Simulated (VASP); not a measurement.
Given:

```xyz
2
Lattice="2.7708 0.0000 0.0000 0.0000 2.7708 0.0000 0.0000 0.0000 3.9906" Properties=species:S:1:pos:R:3 pbc="T T T"
Ti     0.0000     0.0000     0.0000
Al     1.3854     1.3854     1.9953
```

Method: LDA (Ceperley-Alder, Perdew-Zunger), VASP's LDA PAW potentials (set 64) (plane waves; VASP). Numerical set-up: 500 eV cut-off, 13×13×9 Γ-centred mesh, first-order Methfessel-Paxton smearing of 0.10 eV, potentials Ti_sv Al.

Energy and stress use the plane-wave basis of the starting cell.

The ions, cell shape and volume at an external pressure of 5.0 GPa are relaxed. Predict the relaxed structure.

```xyz
2
Lattice="2.7367 0.0000 0.0000 0.0000 2.7367 0.0000 0.0000 0.0000 3.9435" Properties=species:S:1:pos:R:3 pbc="T T T"
Ti     0.0000     0.0000     0.0000
Al     1.3683     1.3683     1.9718
```
Space group P4/mmm (123), at a tolerance of 0.03 Å.

How do energy and volume change from the first to the last step?

The energy (σ→0) changes by +8.3 meV/atom and the volume by -3.6 %, in 3 ionic steps.

The compound is TiAl in the L1_0 structure. This run relaxes it under an external pressure of 5 GPa. Symmetry was kept, so distortions that lower it aren't found. The electron count is odd and the run is not spin-polarised, which forces a metal.
